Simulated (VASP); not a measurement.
Method: r2SCAN meta-GGA, VASP's PBE PAW potentials (set 64) (plane waves; VASP 6.6.1).

VASP ran on this input.

**POSCAR**
```
Li2Se
1
   -0.0000000000     2.9854506505     2.9854506505
    2.9854506505     0.0000000000     2.9854506505
    2.9854506505     2.9854506505     0.0000000000
Li Se
2 1
Direct
  0.2500000000   0.2500000000   0.2500000000
  0.7500000000   0.7500000000   0.7500000000
  0.0000000000   1.0000000000   0.0000000000
```

### INCAR
```
ALGO  =  Normal
EDIFF  =  1E-6
EDIFFG  =  -0.02
ENCUT  =  520
IBRION  =  2
ISIF  =  3
ISMEAR  =  0
LASPH  =  T
LCHARG  =  F
LMAXMIX  =  4
LMIXTAU  =  T
LREAL  =  F
LWAVE  =  F
METAGGA  =  R2SCAN
NELM  =  100
NSW  =  60
PREC  =  Accurate
SIGMA  =  0.05
SYSTEM  =  Li2Se
```

**KPOINTS**
```
Automatic mesh
0
Gamma
6 6 6
0 0 0
```

POTCAR, in this order: Li_sv Se (PBE.64 set). Program: vasp_std.

Output

File OUTCAR:
```
 ion  position               nearest neighbor table
   1  0.250  0.250  0.250-   3 2.59   3 2.59   3 2.59   3 2.59
   2  0.750  0.750  0.750-   3 2.59   3 2.59   3 2.59   3 2.59
   3  0.000  0.000  0.000-   2 2.59   2 2.59   2 2.59   1 2.59   2 2.59   1 2.59   1 2.59   1 2.59
  LATTYP: Found a face centered cubic cell.
 ALAT       =     5.9709013010
 Subroutine PRICEL returns:
 Original cell was already a primitive cell.
 Subroutine GETGRP returns: Found 48 space group operations
The static configuration has the point symmetry O_h .
The dynamic configuration has the point symmetry O_h .
 Subroutine INISYM returns: Found 48 space group operations
 Subroutine IBZKPT returns following result:
 Found     16 irreducible k-points:

 Following reciprocal coordinates:
            Coordinates               Weight
  0.000000  0.000000  0.000000      1.000000
  0.166667  0.000000  0.000000      8.000000
  0.333333  0.000000  0.000000      8.000000
  0.500000  0.000000  0.000000      4.000000
  0.166667  0.166667  0.000000      6.000000
  0.333333  0.166667  0.000000     24.000000
  0.500000  0.166667  0.000000     24.000000
 -0.333333  0.166667  0.000000     24.000000
...
```

**OSZICAR**
```
       N       E                     dE             d eps       ncg     rms          rms(c)
DAV:   1     0.249294468739E+02    0.24929E+02   -0.59721E+03   320   0.120E+03
DAV:   2    -0.187549588623E+02   -0.43684E+02   -0.41684E+02   414   0.200E+02
DAV:   3    -0.248721633937E+02   -0.61172E+01   -0.60912E+01   540   0.565E+01
DAV:   4    -0.251579767994E+02   -0.28581E+00   -0.28570E+00   482   0.132E+01
DAV:   5    -0.251615010653E+02   -0.35243E-02   -0.35241E-02   480   0.157E+00    0.307E+00
DAV:   6    -0.235027083285E+02    0.16588E+01   -0.73375E-01   478   0.603E+00    0.228E+00
DAV:   7    -0.231686984962E+02    0.33401E+00   -0.23897E-01   340   0.521E+00    0.620E-01
DAV:   8    -0.240595573753E+02   -0.89086E+00   -0.49190E-01   348   0.522E+00    0.522E-01
DAV:   9    -0.238257204242E+02    0.23384E+00   -0.19322E-02   358   0.162E+00    0.447E-01
DAV:  10    -0.233222521403E+02    0.50347E+00   -0.11866E-01   320   0.331E+00    0.231E-01
DAV:  11    -0.233659208871E+02   -0.43669E-01   -0.62456E-02   320   0.363E+00    0.273E-01
DAV:  12    -0.233729537677E+02   -0.70329E-02   -0.28202E-03   512   0.667E-01    0.288E-01
DAV:  13    -0.233600466488E+02    0.12907E-01   -0.76835E-04   362   0.434E-01    0.258E-01
DAV:  14    -0.234315398283E+02   -0.71493E-01   -0.27886E-02   320   0.243E+00    0.122E-01
DAV:  15    -0.234342295478E+02   -0.26897E-02   -0.21886E-03   330   0.618E-01    0.963E-02
DAV:  16    -0.234342212567E+02    0.82911E-05   -0.79701E-05   480   0.102E-01    0.914E-02
DAV:  17    -0.234342867666E+02   -0.65510E-04   -0.37133E-06   368   0.269E-02    0.932E-02
DAV:  18    -0.234345976337E+02   -0.31087E-03   -0.24107E-04   328   0.144E-01    0.484E-02
DAV:  19    -0.234347435678E+02   -0.14593E-03   -0.19545E-04   330   0.149E-01    0.369E-02
DAV:  20    -0.234347947103E+02   -0.51142E-04   -0.33302E-05   326   0.724E-02    0.205E-02
DAV:  21    -0.234347628989E+02    0.31811E-04   -0.16470E-05   328   0.569E-02    0.737E-03
DAV:  22    -0.234348341183E+02   -0.71219E-04   -0.18895E-05   326   0.630E-02    0.989E-03
DAV:  23    -0.234348387156E+02   -0.45973E-05   -0.66154E-06   328   0.398E-02    0.555E-03
DAV:  24    -0.234348385923E+02    0.12330E-06   -0.83712E-07   328   0.127E-02
   1 F= -.23434839E+02 E0= -.23434839E+02  d E =-.234348E+02
```

### OUTCAR
```
------------------------ aborting loop because EDIFF is reached ----------------------------------------
  FORCE on cell =-STRESS in cart. coord.  units (eV):
  Direction    XX          YY          ZZ          XY          YZ          ZX
  --------------------------------------------------------------------------------------
  Total        0.0292605      0.0292605      0.0292605      0.0000000      0.0000000      0.0000000
  in kB        0.8809123      0.8809123      0.8809123      0.0000000      0.0000000      0.0000000
  external PRESSURE =       0.8809123 kB  Pullay stress =       0.0000000 kB
  volume of cell :       53.22
      direct lattice vectors                 reciprocal lattice vectors
     0.000000000  2.985450650  2.985450650    -0.167478903  0.167478903  0.167478903
     2.985450650  0.000000000  2.985450650     0.167478903 -0.167478903  0.167478903
     2.985450650  2.985450650  0.000000000     0.167478903  0.167478903 -0.167478903
 POSITION                                       TOTAL-FORCE (eV/Angst)
 -----------------------------------------------------------------------------------
      1.49273      1.49273      1.49273         0.000000     -0.000000     -0.000000
      4.47818      4.47818      4.47818        -0.000000      0.000000      0.000000
      0.00000      0.00000      0.00000         0.000000      0.000000      0.000000
 -----------------------------------------------------------------------------------
    total drift:                                0.000000     -0.000000      0.000000
  FREE ENERGIE OF THE ION-ELECTRON SYSTEM (eV)
  ---------------------------------------------------
  free  energy   TOTEN  =       -23.4348385923 eV

  energy  without entropy=      -23.4348385923  energy(sigma->0) =      -23.43483859

 reached required accuracy - stopping structural energy minimisation
```
(Selected blocks of OUTCAR.)

The compound is Li2Se in the antifluorite structure. It was relaxed first. The start is the result of an earlier pass.
